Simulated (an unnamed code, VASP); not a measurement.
## MoS2 (armchair MoS2 ribbon N=9 bare edges): VASP beside the unnamed code

Wanted: the spread between two codes on one cell, functional and k mesh. Of the first pair: The structure shown is the start of the unnamed-code relaxation below; VASP solves that cell, so the two are compared at the walk's first step.

Main program and level: unnamed code; plane waves, with VASP 6.6.1 beside it; PBE.

**1. Starting point**

The cell holds 27 atoms: 9 Mo and 18 S. Its edges and angles: a = 19.720 Å, b = 10.120 Å, c = 5.586 Å, α = 90.0°, β = 90.0°, γ = 90.0°. Vacuum lies along a and b. The structure's axis is c.

**2. The unnamed code: relaxation, PBE**

The unnamed code runs on its default PAW (the set named soft_2) files.

The two programs are compared at the cell with which this relaxation starts, whose forces are those of its first step.

Input file input.yaml:

```yaml
crystal:
  lattice:
    - [19.72, 0.0, 0.0]
    - [0.0, 10.12, 0.0]
    - [0.0, 0.0, 5.5863876147]
  atoms:
    - { symbol: Mo, position: [0.185967825, 0.5, 0.021887142], spin: 0.3 }
    - { symbol: Mo, position: [0.338209799, 0.5, 0.994335355] }
    - { symbol: Mo, position: [0.5, 0.5, 0.001139288] }
    - { symbol: Mo, position: [0.661790201, 0.5, 0.994335355] }
    - { symbol: Mo, position: [0.814032175, 0.5, 0.021887142], spin: 0.3 }
    - { symbol: S, position: [0.172892734, 0.653656591, 0.324247873] }
    - { symbol: S, position: [0.172892734, 0.346343409, 0.324247873] }
    - { symbol: S, position: [0.336626966, 0.651564004, 0.334375284] }
    - { symbol: S, position: [0.336626966, 0.348435996, 0.334375284] }
    - { symbol: S, position: [0.5, 0.655307627, 0.333937074] }
    - { symbol: S, position: [0.5, 0.344692373, 0.333937074] }
    - { symbol: S, position: [0.663373034, 0.651564004, 0.334375284] }
    - { symbol: S, position: [0.663373034, 0.348435996, 0.334375284] }
    - { symbol: S, position: [0.827107266, 0.653656591, 0.324247873] }
    - { symbol: S, position: [0.827107266, 0.346343409, 0.324247873] }
    - { symbol: Mo, position: [0.253439167, 0.5, 0.50839003] }
    - { symbol: Mo, position: [0.419407324, 0.5, 0.499564737] }
    - { symbol: Mo, position: [0.580592676, 0.5, 0.499564737] }
    - { symbol: Mo, position: [0.746560833, 0.5, 0.50839003] }
    - { symbol: S, position: [0.258342149, 0.657922582, 0.828684636] }
    - { symbol: S, position: [0.258342149, 0.342077418, 0.828684636] }
    - { symbol: S, position: [0.419459022, 0.65466453, 0.833350214] }
    - { symbol: S, position: [0.419459022, 0.34533547, 0.833350214] }
    - { symbol: S, position: [0.580540978, 0.65466453, 0.833350214] }
    - { symbol: S, position: [0.580540978, 0.34533547, 0.833350214] }
    - { symbol: S, position: [0.741657851, 0.657922582, 0.828684636] }
    - { symbol: S, position: [0.741657851, 0.342077418, 0.828684636] }
magnetization:
  spin_polarized: true
kpoints:
  mp_grid: { grid: [1, 1, 11] }
  band_path: { path: ["Γ", Z], npoints: 90 }
scf:
  occupations: { method: fermi_dirac, width: 0.05 }
hamiltonian:
  xc: pbe
relax:
  max_steps: 40
  f_tol: 0.02
output:
  stress: true
```

Started as:

```
$ dft run input.yaml --threads 4 --pin off --max-ram 16384MiB --backend cpu --events-out ev --progress --plain --runs-dir out
```

Numbers of over 12 decimals in the logs are rounded to 6 here.

Log:

```text
Warning: output.stress: scf.convergence.dr2_threshold = 1e-7 eV (the SCF's general default) is looser than the 2.7e-9 eV advised for a printed stress (1e-10 eV for each atom of the cell: 27). What an SCF threshold leaves in a stress goes as its square root, and in the free energy as the threshold itself, and one threshold admits the most on a small cell: [figures from the program's tests cut] Every solve of this run  [...]
Engine: dft, x86_64-unknown-linux-gnu
Pseudopotentials: kind: paw
Pseudopotential: Mo, paw, valence charge 14, recommended cutoff 420 eV (normal), Mo.paw
Pseudopotential: S, paw, valence charge 6, recommended cutoff 420 eV (normal), S.paw
Functional definition: PBE
  parameter kappa = 0.804
  parameter beta = 0.066725
  exchange = pbe_x(kappa = kappa, mu = beta*pi^2/3)
  correlation = pbe_c(beta = beta)
Crystal: 27 atoms, lattice volume = 1114.855 Å³
Basis set: ecut = 420 eV, 21799 PW (Γ), exchange–correlation on 270×144×80 points (8 copies of the dense FFT grid, shifted against one another)
Bands: 145, of which v1, the nominal top of the filled ones, is band 117 counted from 1 (116 counted from 0)
Symmetry: 4 space group operations
Space group: Pmm2 (ITA 25), of the structure as read, at distance tolerance 1.0e-4 Å
Magnetic group: BNS 25.57 (UNI 155), of the structure as read, at distance tolerance 1.0e-4 Å
k-points: 6 of 11 (time reversal used)
Non-local potential: Mo, projectors of the file, l = 0: 3, l = 1: 2, l = 2: 2, l = 3: 1
Non-local potential: S, projectors of the file, l = 0: 2, l = 1: 2, l = 2: 2
PAW form: soft (Blöchl's): semilocal exchange-correlation on the pseudo side does not see the compensation charge
PAW one-centre angular grid: Mo, 590 points (default); XC on 64 Gauss nodes
PAW one-centre angular grid: S, 110 points (default); XC on 64 Gauss nodes
Initial density: superposition of atomic densities (neutral atoms: chi_scale 0, normalization atom)
Starting moments: Σ|m| = 0.6 μB on 2 of 27 sites
Initial wavefunctions: pseudopotential atomic-orbital guess
Functional: x = pbe(κ = 0.804, μ = 0.219515), c = pbe(β = 0.066725)
SCF iter   1: F=—  HF=-60872.029382 eV  |F-HF|=—  |Δ(HF+E_count)|=         —  Δρ=3.08e-2 (↑3.08e-2 ↓3.01e-2)  dr2=6.93e1  dr2_m=1.11e-2  M=0.068 μB ∫|m|=0.517 μB  β_m=0.30  ethr=3.10e-3  ⟨swp⟩=7.7  Hψ=7468  notcnv=0
Mixer restart at iter 1: flushing history
preconditioner: auto → Resta (q_TF=auto, 2.103 Å⁻¹)  ε∞=4.1  [insulator: Δε(μ)=0.206 eV  Ē_g=8.068 eV  σ=0.050 eV  W_gap=0.77  n_scr=168 (ndim 8)  ℏωp=14.2 eV  f_vac=0.477  D(μ)=1.48/eV (n_scr^D=2)  ε∞_Penn≈4.1  vacuum switching on, ρ_ref=4.7e-3 e/Å³]
spin=Collinear: Resta preconditioning applied to the charge; magnetization (m = ρ↑ − ρ↓) channel mixes plain (no charge-response kernel on spin).
SCF iter   2: F=—  HF=-60859.929770 eV  |F-HF|=—  |Δ(HF+E_count)|=    1.21e1  Δρ=1.24e-2 (↑1.24e-2 ↓1.20e-2)  dr2=1.10e1  dr2_m=6.88e-3  M=0.003 μB ∫|m|=0.511 μB  β_m=0.34  ethr=3.10e-3  ⟨swp⟩=3.0  Hψ=3559  notcnv=0  defer=186
SCF iter   3: F=—  HF=-60857.962955 eV  |F-HF|=—  |Δ(HF+E_count)|=    1.97e0  Δρ=7.62e-3 (↑7.61e-3 ↓7.62e-3)  dr2=3.00e0  dr2_m=3.08e-3  M=0.013 μB ∫|m|=0.475 μB  β_m=0.47  ethr=3.10e-3  ⟨swp⟩=3.0  Hψ=2786  notcnv=0  defer=163
SCF iter   4: F=—  HF=-60857.409494 eV  |F-HF|=—  |Δ(HF+E_count)|=   5.53e-1  Δρ=3.45e-3 (↑3.45e-3 ↓3.37e-3)  dr2=8.82e-1  dr2_m=1.25e-3  M=0.005 μB ∫|m|=0.398 μB  β_m=0.51  ethr=1.28e-3  ⟨swp⟩=2.1  Hψ=2642  notcnv=0  defer=163
SCF iter   5: F=—  HF=-60857.327779 eV  |F-HF|=—  |Δ(HF+E_count)|=   8.17e-2  Δρ=1.52e-3 (↑1.47e-3 ↓1.52e-3)  dr2=1.85e-1  dr2_m=6.12e-4  M=0.009 μB ∫|m|=0.321 μB  β_m=0.51  ethr=3.77e-4  ⟨swp⟩=2.6  Hψ=2548  notcnv=0  defer=166
SCF iter   6: F=—  HF=-60857.325700 eV  |F-HF|=—  |Δ(HF+E_count)|=         —  Δρ=9.35e-4 (↑9.35e-4 ↓9.12e-4)  dr2=8.97e-2  dr2_m=1.66e-3  M=0.002 μB ∫|m|=0.189 μB  β_m=0.51  ethr=7.91e-5  ⟨swp⟩=3.3  Hψ=2693  notcnv=0  defer=166
[...]
atom  20  S     -0.00003422    -0.00313938    -0.00021691
  atom  21  S     -0.00003422     0.00313938    -0.00021691
  atom  22  S      0.00218421     0.00068731    -0.00066512
  atom  23  S      0.00218421    -0.00068731    -0.00066512
  atom  24  S     -0.00218421     0.00068731    -0.00066512
  atom  25  S     -0.00218421    -0.00068731    -0.00066512
  atom  26  S      0.00003422    -0.00313938    -0.00021691
  atom  27  S      0.00003422     0.00313938    -0.00021691
  max |Σ_I F_I| component: 3.25e-5 eV/Å
--- Stress (GPa, compression-positive) ---
        0.004946      -0.000000       0.000000
       -0.000000       0.040350      -0.000000
        0.000000      -0.000000      -1.328221
  P = ⅓ Tr σ = -0.4276 GPa (-4.276 kbar)
--- Band table (eV; the first three rows and the last of 12) ---
  k-point 0 ↑: bands = [... 113 lower, 1.0673, 1.1380, 1.3494, 1.4561, 1.9786, 2.0029, 2.0061, 2.0296, ... 24 higher]
  k-point 1 ↑: bands = [... 113 lower, 1.0818, 1.1192, 1.3414, 1.4403, 2.0043, 2.0055, 2.0068, 2.0548, ... 24 higher]
  k-point 2 ↑: bands = [... 113 lower, 1.0775, 1.1151, 1.3235, 1.3977, 2.0032, 2.0155, 2.0912, 2.1335, ... 24 higher]
  k-point 5 ↓: bands = [... 113 lower, 1.1513, 1.1654, 1.3466, 1.3565, 2.0342, 2.0490, 2.4266, 2.4518, ... 24 higher]
--- Relaxed structure (5 steps of the walk, 5 accepted, 0 SCFs on fresh bases) ---
  F+E_penalty+E_count = -60857.37019015 eV   max|allowed force component| = 1.319e-2 eV/Å
  atoms:
    - { symbol: Mo, position: [0.188146, 0.500000, 0.027452] }
    - { symbol: Mo, position: [0.338855, 0.500000, 0.994323] }
    - { symbol: Mo, position: [0.5, 0.500000, 0.00192924] }
    - { symbol: Mo, position: [0.661145, 0.500000, 0.994323] }
    - { symbol: Mo, position: [0.811854, 0.500000, 0.027452] }
    - { symbol: S, position: [0.175291, 0.653813, 0.323369] }
    - { symbol: S, position: [0.175291, 0.346187, 0.323369] }
    - { symbol: S, position: [0.337329, 0.650482, 0.333398] }
    - { symbol: S, position: [0.337329, 0.349518, 0.333398] }
    - { symbol: S, position: [0.5, 0.654561, 0.333310] }
    - { symbol: S, position: [0.5, 0.345439, 0.333310] }
    - { symbol: S, position: [0.662671, 0.650482, 0.333398] }
    - { symbol: S, position: [0.662671, 0.349518, 0.333398] }
    - { symbol: S, position: [0.824709, 0.653813, 0.323369] }
    - { symbol: S, position: [0.824709, 0.346187, 0.323369] }
    - { symbol: Mo, position: [0.254539, 0.500000, 0.509933] }
    - { symbol: Mo, position: [0.419836, 0.500000, 0.500187] }
    - { symbol: Mo, position: [0.580164, 0.500000, 0.500187] }
    - { symbol: Mo, position: [0.745461, 0.500000, 0.509933] }
    - { symbol: S, position: [0.259234, 0.657309, 0.827608] }
    - { symbol: S, position: [0.259234, 0.342691, 0.827608] }
    - { symbol: S, position: [0.419873, 0.653856, 0.832540] }
    - { symbol: S, position: [0.419873, 0.346144, 0.832540] }
    - { symbol: S, position: [0.580127, 0.653856, 0.832540] }
    - { symbol: S, position: [0.580127, 0.346144, 0.832540] }
    - { symbol: S, position: [0.740766, 0.657309, 0.827608] }
    - { symbol: S, position: [0.740766, 0.342691, 0.827608] }
```

Wall time 12 min (4 threads of Intel Xeon Platinum 8259CL at 2.50GHz (Skylake/Cascade Lake), shared host); peak memory 13 GiB.

The column dr2 measures how far the density is from self-consistency, as an energy; F and HF (Harris–Foulkes) agree once it is small.

(Part 1 of 3 ends here.)

[Lines on the potential files, build, host, timing and source positions are cut from VASP's logs without a mark.]

[Logs are printed without paths, hosts, clocks, repeated set-up lines and the standing remarks that a program may print on its own settings, such as how far it seeks lower states.]

[Hosts, paths, dates, database ids (printed as entryN), source tags and the programs' standing remarks are cut or masked in the printed files.]

[VASP runs that did not converge can be left out without a line of their own.]
